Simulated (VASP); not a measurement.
# WSeS in VASP: a series of runs

One slab, WSeS, is run at these levels: PBE+D3(BJ); tasks: single point.

Everything below comes from runs of VASP 6.6.1. Logs are shortened: lines on timing, memory, paths and dates and some standing lists are left out, and cuts for length are marked.

## 1. The slab as given

The cell holds a slab with vacuum, 3 atoms: a = 3.222 Å, b = 3.222 Å, c = 32.000 Å, α = 90.00°, β = 90.00°, γ = 120.00°.

The cell was built by a generator and needn't be a form met in nature.

## 2. Single point, PBE+D3(BJ)

INCAR

```
  ALGO = Normal
  DIPOL = 0.5 0.5 0.500
  EDIFF = 1E-7
  ENCUT = 520
  GGA = PE
  IDIPOL = 3
  ISIF = 2
  ISMEAR = 0
  IVDW = 12
  LASPH = True
  LCHARG = False
  LDIPOL = True
  LREAL = False
  LWAVE = False
  NBANDS = 20
  NELM = 100
  PREC = Accurate
  SIGMA = 0.02
```

KPOINTS

```
k-points
0
Gamma
  12 12 1
```

POSCAR

```
WSeS
1.0
    3.2215140544      0.0000000000      0.0000000000
   -1.6107570272      2.7899130098      0.0000000000
    0.0000000000      0.0000000000     32.0000000000
W S Se
1 1 1
Direct
    0.0000000000      0.0000000000      0.5018326506
    0.3333333333      0.6666666667      0.5500369512
    0.3333333333      0.6666666667      0.4481303982
```

Potentials or basis: VASP PAW PBE potentials, release 64 (W_sv, S, Se).

The run is started by

```bash
$ cat potpaw_PBE.64/W_sv/POTCAR potpaw_PBE.64/S/POTCAR potpaw_PBE.64/Se/POTCAR > POTCAR
$ mpirun -np 1 vasp_std > vasp.out
```

OUTCAR:

```text
EDIFF = 1E-7
   ENCUT = 520
   GGA = PE
   ISIF = 2
   ISMEAR = 0
   IVDW = 12
   LASPH = True
   LREAL = False
   NELM = 100
   PREC = Accurate
 IVDW          = 12

 ion  position               nearest neighbor table
   1  0.000  0.000  0.502-   2 2.42   2 2.42   2 2.42   3 2.53   3 2.53   3 2.53
   2  0.333  0.667  0.550-   1 2.42   1 2.42   1 2.42
   3  0.333  0.667  0.448-   1 2.53   1 2.53   1 2.53

  LATTYP: Found a hexagonal cell.
 ALAT       =     3.2215140544
 C/A-ratio  =     9.9332175678

  Lattice vectors:

 A1 = (   3.2215140544,   0.0000000000,   0.0000000000)
 A2 = (  -1.6107570272,   2.7899130098,   0.0000000000)
 A3 = (   0.0000000000,   0.0000000000,  32.0000000000)

Analysis of symmetry for initial positions (statically):
=====================================================================
 Subroutine PRICEL returns:
 Original cell was already a primitive cell.

 Routine SETGRP: Setting up the symmetry group for a
 hexagonal supercell.

 Subroutine GETGRP returns: Found  6 space group operations
 (whereof  6 operations were pure point group operations)
 out of a pool of 24 trial point group operations.

The static configuration has the point symmetry C_3v.

Analysis of symmetry for dynamics (positions and initial velocities):
=====================================================================
 Subroutine PRICEL returns:
 Original cell was already a primitive cell.

 Routine SETGRP: Setting up the symmetry group for a
 hexagonal supercell.

 Subroutine GETGRP returns: Found  6 space group operations
 (whereof  6 operations were pure point group operations)
 out of a pool of 24 trial point group operations.

The dynamic configuration has the point symmetry C_3v.

 Subroutine INISYM returns: Found  6 space group operations
 (whereof  6 operations are pure point group operations),
 and found     1 'primitive' translations

----------------------------------------------------------------------------------------

                                     Primitive cell

  volume of cell :     287.6078

  direct lattice vectors                    reciprocal lattice vectors
     3.221514054  0.000000000  0.000000000     0.310413049  0.179217057  0.000000000
    -1.610757027  2.789913010  0.000000000     0.000000000  0.358434115  0.000000000
     0.000000000  0.000000000 32.000000000     0.000000000  0.000000000  0.031250000

  length of vectors
     3.221514054  3.221514054 32.000000000     0.358434115  0.358434115  0.031250000

  position of ions in fractional coordinates (direct lattice)
     0.000000000  0.000000000  0.501832651
     0.333333333  0.666666667  0.550036951
     0.333333333  0.666666667  0.448130398
[... 80 lines left out ...]
   POTIM  = 0.5000    time-step for ionic-motion
   TEBEG  =    0.0;   TEEND  =   0.0 temperature during run
   PSTRESS=    0.0 pullay stress
   NELECT =      26.0000    total number of electrons
   NUPDOWN=      -1.0000    fix difference up-down
   EMIN   =  10.00;   EMAX   =-10.00  energy-range for DOS
   EFERMI =   0.00;   METHOD = LEGACY
   ISMEAR =     0;   SIGMA  =   0.02  broadening in eV -4-tet -1-fermi 0-gaus
   EFERMI_NEDOS =   21; number of points for ismear=-14 and -15
   IALGO  =     38    algorithm
   IMIX   =      4    mixing-type and parameters
     AMIX     =   0.40;   BMIX     =  1.00
     AMIX_MAG =   1.60;   BMIX_MAG =  1.00
  volume/ion in A,a.u.               =      95.87       646.96
  Fermi-wavevector in a.u.,A,eV,Ry     =   0.734738  1.388453  7.344964  0.539840
  Thomas-Fermi vector in A             =   1.827764
   LORBIT       =      0    0 simple, 1 ext, 2 COOP (PROOUT), +10 PAW based schemes
   GGA     = PE    functional components
   LHFCALC =     F    Hartree Fock is set to
   AEXX    =    0.0000 exact exchange contribution
   IVDW    =    12    specifies the selected vdW correction
   LEPSILON=     F    determine dielectric tensor
   LRPA    =     F    only Hartree local field effects (RPA)
 non-spin polarized calculation
 Gauss-broadening in eV      SIGMA  =   0.02
  energy-cutoff  :      520.00
  volume of cell :      287.61
 maximum number of plane-waves:      7848
 NGX is ok and might be reduce to    24
   NGX = 11   NGY = 11   NGZ =119

 number of electron      26.0000003 magnetization

 dipolmoment           0.000000      0.000000      0.035180 electrons x Angstroem

 Free energy of the ion-electron system (eV)
  ---------------------------------------------------
  ext. energy  EPLUGINS =         0.00000000
  ---------------------------------------------------
  free energy    TOTEN  =       -22.60811933 eV

  energy without entropy =      -22.60811933  energy(sigma->0) =      -22.60811933

 E-fermi :  -2.8185     XC(G=0):  -2.4925

 val. band max:       -3.0549082399   @ k =   0.3333   0.3333   0.0000
 cond. band min:      -1.2613810875   @ k =   0.1667   0.1667   0.0000
 fundamental gap:      1.7935271524
 Fermi energy:        -2.8185151388

 k-point     1 :       0.0000    0.0000    0.0000
  band No.  band energies     occupation
      1     -77.0486      2.00000
      2     -41.2993      2.00000
      3     -41.1430      2.00000
      4     -41.1430      2.00000
      5     -17.8936      2.00000
      6     -16.3929      2.00000
[... 426 lines left out ...]
     19       3.7979      0.00000
     20       6.0525      0.00000

------------------------ aborting loop because EDIFF is reached ----------------------------------------

 vacuum level on the upper side and lower side of the slab       (xc-potential included)         0.341        -0.356

 Edisp (eV)   -0.97135

 E8    (eV) :    -0.4498

  FORCE on cell =-STRESS in cart. coord.  units (eV):
  Direction    XX          YY          ZZ          XY          YZ          ZX
  --------------------------------------------------------------------------------------
  -------------------------------------------------------------------------------------
  Total       0.04224     0.04224     0.06359     0.00000     0.00000     0.00000
  in kB       0.23533     0.23533     0.35426     0.00000     0.00000     0.00000
  external pressure =        0.27 kB  Pullay stress =        0.00 kB

 VOLUME and BASIS-vectors are now :
 -----------------------------------------------------------------------------
  energy-cutoff  :      520.00
  volume of cell :      287.61
      direct lattice vectors                 reciprocal lattice vectors
     3.221514054  0.000000000  0.000000000     0.310413049  0.179217057  0.000000000
    -1.610757027  2.789913010  0.000000000     0.000000000  0.358434115  0.000000000
     0.000000000  0.000000000 32.000000000     0.000000000  0.000000000  0.031250000

 POSITION                                       TOTAL-FORCE (eV/Angst)
 -----------------------------------------------------------------------------------
      0.00000      0.00000     16.05864        -0.000000     -0.000000      0.036856
     -0.00000      1.85994     17.60118        -0.000000      0.000000      0.006202
     -0.00000      1.85994     14.34017         0.000000      0.000000     -0.043057
 -----------------------------------------------------------------------------------
    total drift:                                0.000000     -0.000000     -0.000366

  FREE ENERGIE OF THE ION-ELECTRON SYSTEM (eV)
  ---------------------------------------------------
  free  energy   TOTEN  =       -23.5794657265 eV

  energy  without entropy=      -23.5794657265  energy(sigma->0) =      -23.57946573

 vacuum level on the upper side and lower side of the slab         2.669         1.960
```

stdout:

```text
POSCAR found type information on POSCAR W S Se
 POSCAR found :  3 types and       3 ions
 scaLAPACK will be used
 LDA part: xc-table for (Slater+PW92), standard interpolation
 POSCAR, INCAR and KPOINTS ok, starting setup
 FFT: planning ... GRIDC
 FFT: planning ... GRID_SOFT
 FFT: planning ... GRID
 WAVECAR not read
 entering main loop
```

It took 4 min on 1 thread of Intel Xeon Platinum 8259CL at 2.50GHz (Skylake/Cascade Lake), shared host; peak memory 0.46 GiB.

What came out:

```yaml
Free_energy: -23.5795 eV
Largest_force: 0.043 eV/Å
Band_gap_on_the_k_mesh: 1.79 eV, indirect (least direct gap 1.81 eV)
Dispersion_energy_per_atom: -0.324 eV
```

Forces in eV/Å, atoms in the order of the input:
```
W    0.000  0.000  0.037
S    0.000  0.000  0.006
Se   0.000  0.000 -0.043
```

Levels at points of the mesh, in eV from the valence-band top:
```tsv
k point	band 10	band 11	band 12	band 13	band 14	band 15	band 16	band 17
(0.00, 0.00, 0.00)	-2.31	-1.21	-1.21	-0.16	2.97	2.97	3.22	3.22
(0.50, 0.00, 0.00)	-3.19	-2.20	-0.96	-0.94	2.74	3.03	3.87	4.61
```

Caveat: spin-orbit coupling is left out, which moves the levels of the heavy elements.

## 3. Single point, PBE+D3(BJ)

INCAR

```
SYSTEM = WSeS
ALGO     = Normal         ! electronic algorithm
DIPOL    = 0.5 0.5 0.500
EDIFF    = 1E-7           ! SCF threshold, eV
ENCUT    = 520            ! plane-wave cutoff, eV
GGA      = PE             ! functional
IDIPOL   = 3            
ISIF     = 2              ! what is computed and relaxed
ISMEAR   = 0              ! smearing method
IVDW     = 12             ! dispersion correction
LASPH    = .TRUE.         ! aspherical terms in the spheres
LCHARG   = .FALSE.        ! write CHGCAR
LDIPOL   = .TRUE.       
LREAL    = .FALSE.        ! projectors in reciprocal space
LWAVE    = .FALSE.        ! write WAVECAR
NBANDS   = 20             ! bands
NELM     = 100            ! most SCF steps
PREC     = Accurate       ! precision mode
SIGMA    = 0.02           ! smearing width, eV
```

KPOINTS

```
k-points
0
G
  12 12 1
  0 0 0
```

POSCAR is that of step 2.

Potentials or basis: VASP PAW PBE potentials, release 64 (W_sv, S, Se).

The run is started by

```bash
$ cat potpaw_PBE.64/W_sv/POTCAR potpaw_PBE.64/S/POTCAR potpaw_PBE.64/Se/POTCAR > POTCAR
$ mpirun -np 1 vasp_std > vasp.out
```

Run time: 6.1 min. Hardware: 1 thread of Intel Xeon Platinum 8259CL at 2.50GHz (Skylake/Cascade Lake), shared host; peak memory 0.45 GiB.

Results (log left out):

```yaml
Free_energy: -23.5795 eV
Largest_force: 0.043 eV/Å
Band_gap_on_the_k_mesh: 1.79 eV, indirect (least direct gap 1.81 eV)
Dispersion_energy_per_atom: -0.324 eV
```

Forces on the atoms (eV/Å):
```
W    0.000  0.000  0.037
S    0.000  0.000  0.006
Se   0.000  0.000 -0.043
```

Levels at points of the mesh, in eV from the valence-band top:
```csv
k point,band 9,band 10,band 11,band 12,band 13,band 14,band 15,band 16,band 17,band 18
"(0.00, 0.00, 0.00)",-2.65,-2.31,-1.21,-1.21,-0.16,2.97,2.97,3.22,3.22,4.42
"(0.50, 0.00, 0.00)",-4.28,-3.19,-2.20,-0.96,-0.94,2.74,3.03,3.87,4.61,4.89
```

Caveat: spin-orbit coupling is left out, which moves the levels of the heavy elements. PBE gaps usually lie below the measured ones, often by a third to a half.
